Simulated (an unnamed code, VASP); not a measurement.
# Cross-check of PtSe2 between VASP and the unnamed code

One calculation is typed for both programs; each brings its own data sets. How far apart do they land? The cell is taken from a series of runs on this material, whose earlier steps may have relaxed, scaled, displaced or heated it; both programs get it as it stands.

Program: the unnamed code. Level of theory: plane waves, with VASP 6.6.1 beside it; PBE. Results are calculated unless marked as measured.

## (1) The structure

The cell holds 3 atoms: 1 Pt and 2 Se. Cell: a = 3.708 Å, b = 3.708 Å, c = 30.460 Å, α = 90.0°, β = 90.0°, γ = 120.0°. Vacuum lies along c.

## (2) the unnamed code: zone-centre phonons, PBE

The unnamed code runs on its PAW soft_1 files.

Second derivatives magnify differences that forces hide, and they need a tight electronic threshold.

Contents of input.yaml:

```yaml
crystal:
  lattice:
    - [3.7083653215, 0.0, 0.0]
    - [-1.8541826607, 3.2115385749, 0.0]
    - [0.0, 0.0, 30.46]
  atoms:
    - { symbol: Pt, position: [0.3333333333, 0.6666666667, 0.3282994091] }
    - { symbol: Se, position: [0.6666666667, 0.3333333333, 0.3752284286] }
    - { symbol: Se, position: [0.6666666667, 0.3333333333, 0.2813703896] }
  periodic: [true, true, false]
kpoints:
  mp_grid: { grid: [15, 15, 1] }
hamiltonian:
  xc: pbe
  pseudopotentials: { kind: paw, paw: { folder: soft_1 } }
scf:
  occupations: { method: methfessel_paxton, width: 0.2 }
output:
  eigenvalues: true
phonons:
  method: dfpt
```

Run with:

```console
> dft run input.yaml --threads 4 --pin off --max-ram 16384MiB --backend cpu --events-out ev --progress --plain --runs-dir out
```

Numbers of over 12 decimals in the logs are rounded to 6 here.

Log:

```text
Warning: crystal.symmetry: narrowed to the stabiliser of the run's FFT grids — unitary ops 12 → 6. A phonons.method: dfpt run fills in the rows of the dynamical matrix that it does not solve by its symmetry operations, which is exact only for operations that map its FFT grids onto themselves: filled in by any other, the frequencies could depend on the order in which like atoms are typed, or, by more than the grids' own error, on where the crystal sits among the grids' points. Excluded: 6 operations. The run can therefore solve more perturbations, solve them on more k-points, or both, and cost more. [rest of the remark cut]
Engine: dft, aarch64-unknown-linux-gnu
Pseudopotentials: kind: paw
Pseudopotential: Pt, paw, valence charge 18, recommended cutoff 420 eV (normal), soft_1/Pt.paw
Pseudopotential: Se, paw, valence charge 16, recommended cutoff 420 eV (normal), soft_1/Se.paw
Functional definition: PBE
  parameter kappa = 0.804
  parameter beta = 0.066725
  exchange = pbe_x(kappa = kappa, mu = beta*pi^2/3)
  correlation = pbe_c(beta = beta)
Crystal: 3 atoms, lattice volume = 362.765 Å³
Basis set: ecut = 420 eV, 7121 PW (Γ), exchange–correlation on 50×50×432 points (8 copies of the dense FFT grid, shifted against one another)
Bands: 30, of which v1, the nominal top of the filled ones, is band 25 counted from 1 (24 counted from 0)
Symmetry: 12 space group operations
k-points: 64 of 225 (irreducible under 2 space group operations, time reversal used)
Non-local potential: Pt, projectors of the file, l = 0: 3, l = 1: 2, l = 2: 2, l = 3: 1
Non-local potential: Se, projectors of the file, l = 0: 2, l = 1: 2, l = 2: 3, l = 3: 1
PAW form: soft (Blöchl's): semilocal exchange-correlation on the pseudo side does not see the compensation charge
PAW one-centre angular grid: Pt, 590 points (default); XC on 64 Gauss nodes
PAW one-centre angular grid: Se, 590 points (default); XC on 64 Gauss nodes
Initial density: superposition of atomic densities (neutral atoms: chi_scale 0, normalization atom)
Initial wavefunctions: pseudopotential atomic-orbital guess
Functional: x = pbe(κ = 0.804, μ = 0.219515), c = pbe(β = 0.066725)
SCF iter   1: F=—  HF=-23463.207350 eV  |F-HF|=—  |Δ(HF+E_count)|=         —  Δρ=2.73e-2  dr2=2.92e0  ethr=3.10e-3  ⟨swp⟩=11.1  Hψ=10881  notcnv=0
preconditioner: auto → LDOS  [metal: Δε(μ)=0.017 eV  Ē_g=8.755 eV  σ=0.200 eV  W_gap=0.07  n_scr=24 (ndim 8)  ℏωp=9.1 eV  f_vac=0.783  D(μ)=2.59/eV (n_scr^D=10)  β→1.0]
SCF iter   2: F=—  HF=-23462.763848 eV  |F-HF|=—  |Δ(HF+E_count)|=   4.44e-1  S|Δr|=    0.00e0  Δρ=7.86e-3  dr2=2.32e-1  ethr=3.10e-3  ⟨swp⟩=3.0  Hψ=5015  notcnv=0
SCF iter   3: F=—  HF=-23462.708750 eV  |F-HF|=—  |Δ(HF+E_count)|=   5.51e-2  S|Δr|=    0.00e0  Δρ=3.50e-3  dr2=5.75e-2  ethr=4.63e-4  ⟨swp⟩=3.0  Hψ=4463  notcnv=0
SCF iter   4: F=—  HF=-23462.694284 eV  |F-HF|=—  |Δ(HF+E_count)|=   1.45e-2  S|Δr|=    0.00e0  Δρ=1.53e-3  dr2=1.03e-2  ethr=1.15e-4  ⟨swp⟩=4.0  Hψ=4898  notcnv=0
SCF iter   5: F=—  HF=-23462.692257 eV  |F-HF|=—  |Δ(HF+E_count)|=   2.03e-3  S|Δr|=    0.00e0  Δρ=2.78e-4  dr2=3.57e-4  ethr=2.07e-5  ⟨swp⟩=2.3  Hψ=2953  notcnv=0
SCF iter   6: F=—  HF=-23462.692249 eV  |F-HF|=—  |Δ(HF+E_count)|=   8.54e-6  S|Δr|=    0.00e0  Δρ=3.93e-5  dr2=9.53e-6  ethr=7.13e-7  ⟨swp⟩=3.0  Hψ=3778  notcnv=0
SCF iter   7: F=—  HF=-23462.692249 eV  |F-HF|=—  |Δ(HF+E_count)|=   1.19e-7  S|Δr|=    0.00e0  Δρ=7.34e-6  dr2=2.95e-7  ethr=1.91e-8  ⟨swp⟩=3.4  Hψ=3730  notcnv=0
SCF iter   8: F=—  HF=-23462.692344 eV  |F-HF|=—  |Δ(HF+E_count)|=   9.50e-5  S|Δr|=    0.00e0  Δρ=1.56e-6  dr2=1.77e-8  ethr=5.91e-10  ⟨swp⟩=3.5  Hψ=4203  notcnv=0
SCF iter   9: F=—  HF=-23462.692344 eV  |F-HF|=—  |Δ(HF+E_count)|=   6.71e-8  S|Δr|=    0.00e0  Δρ=4.96e-7  dr2=2.57e-9  ethr=3.53e-11  ⟨swp⟩=3.2  Hψ=4203  notcnv=0
SCF iter  10: F=—  HF=-23462.692344 eV  |F-HF|=—  |Δ(HF+E_count)|=   1.37e-8  S|Δr|=    0.00e0  Δρ=1.10e-7  dr2=8.03e-11  ethr=5.14e-12  ⟨swp⟩=3.0  Hψ=3022  notcnv=0
SCF iter  11: F=-23462.692344 eV  HF=-23462.692344 eV  |F-HF|=1.46e-11  |Δ(HF+E_count)|=  5.60e-10  S|Δr|=    0.00e0  Δρ=2.91e-8  dr2=7.37e-12  ethr=1.00e-12  ⟨swp⟩=15.3  Hψ=13973  notcnv=0
SCF 1 converged in 11 iterations: F = -23462.692344 eV  dr2 = 7.37e-12
  greatest PAW one-centre occupation: 1.000 electrons in one spin orbital (limit 2), on the Pt atom at site 0 (counted from 0), in its partial waves of l = 0
DFPT response loops at Γ: preconditioner auto → none (partly filled bands, converged f_vac=0.785); β = 0.50; Broyden in place of MSR1
SCF converged after 11 iterations
Stability not checked: this state was not tested for a lower state beside it, because cold or Methfessel-Paxton smearing, or corrected tetrahedra, fill the levels in a way that the test cannot read (fill_not_monotonic; see scf.lower_state_search)
Free energy (F): -23462.692344 eV
Harris-Foulkes:  -23462.692344 eV  (|F-HF|=1.46e-11)
Internal energy: -23462.687122 eV  (E = F + TS)
E sigma→0 (E₀):  -23462.691038 eV
Entropy (-TS):   -0.005222 eV (-1.741 meV/atom)
Fermi energy:    -4.658634 eV
Step filling:    the computed levels leave a gap of 0.0000 eV = 0.0 smearing widths at the electron count; against every level under it full and every level over it empty, smearing changes F+E_penalty+E_count by -4.985 meV and its σ→0 estimate by -3.680 meV
--- Per-component energies (eV) ---
  E_band       = -1841.285085
  E_kinetic    = 814.562566
  E_local      = -124887.408196  (includes V_loc(G=0)·N_el)
  E_nonlocal   = -502.787882
  E_hartree    = 61939.822230
  E_xc         = -400.204871
  E_vxc        = -449.001382  (∫ρ·V_xc dr)
  E_paw        = -13745.287710  (= ΣΔE_a)
  E_vpaw       = -696.294494  (= ΣTr[D̂ρ^β])
  E_aug_tail   = 0.000374  (compensation charges beyond the density's cutoff)
  E_ewald      = 53318.616367
  E_smearing   = -0.005222  (= −TS)
  E_closure    = 0.000000  (closes the sum)
  Σ components = -23462.692344   (vs F -23462.692344, Δ=0.00e0)
--- Band table (eV; the first three rows and the last of 64) ---
  k-point 0: bands = [... 21 lower, -7.0482, -5.8794, -4.1843, -4.1843, -3.9560, -3.9560, -2.3399, -0.4451, ... 1 higher]
  k-point 1: bands = [... 21 lower, -7.1014, -5.8321, -4.3593, -4.1987, -4.1398, -4.0576, -2.0279, -0.3853, ... 1 higher]
  k-point 2: bands = [... 21 lower, -7.2589, -5.7675, -4.6958, -4.6509, -4.3343, -4.0195, -1.4046 (-1.4046°), -0.2148, ... 1 higher]
  k-point 63: bands = [... 21 lower, -8.0719, -7.0335, -6.9141, -5.6135, -4.2906, -3.4400, -0.3756, 1.3556, ... 1 higher]
  ° read free of the cell's end (the report's vacuum.weakly_bound_levels)
--- Phonons (Γ-DFPT): 6 representative perturbations + reference, on 64 of 225 k-points (Σ response iterations 31) ---
  ASR residual: 7.953e-5 → 0.000e0 eV/Å²; symmetrization residual: 1.441e-5 eV/Å²
  The last average, over the group as it would stand without the narrowing to the FFT grids, took up to 9.267e-6 eV/Å² of the zone centre's force constants
  ASR residual per site (eV/Å²): 7.95e-5 3.22e-5 7.96e-6
  Γ frequencies (cm⁻¹): 0.00 0.00 0.00 94.26 94.26 99.85 99.85 119.17 188.53
  non-analytic LO–TO correction: not included (Born effective charges unavailable; polar crystals: no LO–TO splitting at Γ)
```

The job ended after 3.3 min (4 threads of Arm Neoverse V1, shared host; peak memory 2.3 GiB).

The column dr2 measures how far the density is from self-consistency, as an energy; F and HF (Harris–Foulkes) agree once it is small.

[end of part 1 of 2]

[Lines on the potential files, build, host, timing and source positions are cut from VASP's logs without a mark.]

[Logs are printed without paths, hosts, clocks, repeated set-up lines and the standing remarks that a program may print on its own settings, such as how far it seeks lower states.]

[Hosts, paths, dates, database ids (printed as entryN), source tags and the programs' standing remarks are cut or masked in the printed files.]

[VASP runs that did not converge can be left out without a line of their own.]
